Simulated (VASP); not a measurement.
A convergence study with VASP on BaF$_{2}$ (fluorite): a few settings are varied, all else stays as given below, so the limit is that of these other settings. The cell's lengths are 1 % over those of the tabulated start and one atom is moved, so it is off equilibrium.

```yaml
crystal:
  lattice:
    - [0.00000, 3.13100, 3.13100]
    - [3.13100, 0.00000, 3.13100]
    - [3.13100, 3.13100, 0.00000]
  atoms:
    - { symbol: Ba, position: [0.00000, 0.00000, 0.00000] }
    - { symbol: F, position: [0.25000, 0.25000, 0.25000] }
    - { symbol: F, position: [0.74032, 0.75968, 0.75968] }
```

Level of theory: PBE GGA, VASP's PBE PAW potentials (set 64) (plane waves; VASP). The last row used: LREAL = Auto, 700 eV cut-off, 5×5×5 Γ-centred mesh, Gaussian smearing of 0.050 eV, potentials Ba_sv F.

Gaps are read on the run's mesh, which can miss a band edge.

| setting | E (eV/atom) | pressure (GPa) | largest force (eV/Å) | gap on the mesh (eV) | plane waves |
|---|---|---|---|---|---|
| ENCUT = 400, LREAL = .FALSE., PREC = Normal | -5.7199 | -5.22 | 0.169 | 6.639 | 1139 |
| ENCUT = 500, LREAL = .FALSE., PREC = Normal | -5.7077 | 0.48 | 0.173 | 6.622 | 1584 |
| ENCUT = 600, LREAL = .FALSE., PREC = Normal | -5.7087 | 0.52 | 0.172 | 6.625 | 2085 |
| ENCUT = 700, LREAL = .FALSE., PREC = Normal | -5.7102 | 0.49 | 0.172 | 6.628 | 2637 |
| ENCUT = 400, LREAL = .FALSE., PREC = Accurate | -5.7196 | -5.23 | 0.169 | 6.640 | 1139 |
| ENCUT = 500, LREAL = .FALSE., PREC = Accurate | -5.7074 | 0.45 | 0.172 | 6.623 | 1584 |
| ENCUT = 600, LREAL = .FALSE., PREC = Accurate | -5.7086 | 0.52 | 0.171 | 6.625 | 2085 |
| ENCUT = 700, LREAL = .FALSE., PREC = Accurate | -5.7102 | 0.49 | 0.172 | 6.628 | 2637 |
| ENCUT = 400, LREAL = Auto, PREC = Normal | -5.7198 | -5.22 | 0.170 | 6.640 | 1139 |
| ENCUT = 500, LREAL = Auto, PREC = Normal | -5.7065 | 0.64 | 0.169 | 6.622 | 1584 |
| ENCUT = 600, LREAL = Auto, PREC = Normal | -5.7086 | 0.48 | 0.166 | 6.625 | 2085 |
| ENCUT = 700, LREAL = Auto, PREC = Normal | -5.7100 | 0.48 | 0.157 | 6.628 | 2637 |
| ENCUT = 400, LREAL = Auto, PREC = Accurate | -5.7197 | -5.23 | 0.169 | 6.640 | 1139 |
| ENCUT = 500, LREAL = Auto, PREC = Accurate | -5.7079 | 0.44 | 0.177 | 6.623 | 1584 |
| ENCUT = 600, LREAL = Auto, PREC = Accurate | -5.7088 | 0.54 | 0.171 | 6.625 | 2085 |
| ENCUT = 700, LREAL = Auto, PREC = Accurate | -5.7105 | 0.48 | 0.176 | 6.628 | 2637 |

Left out are rungs that failed or repeat a setting and relaxations that didn't move; long series are thinned to 24 rows.

The compound is BaF2 in the fluorite structure. The cell was not relaxed at this level, it is distorted from the ideal structure.
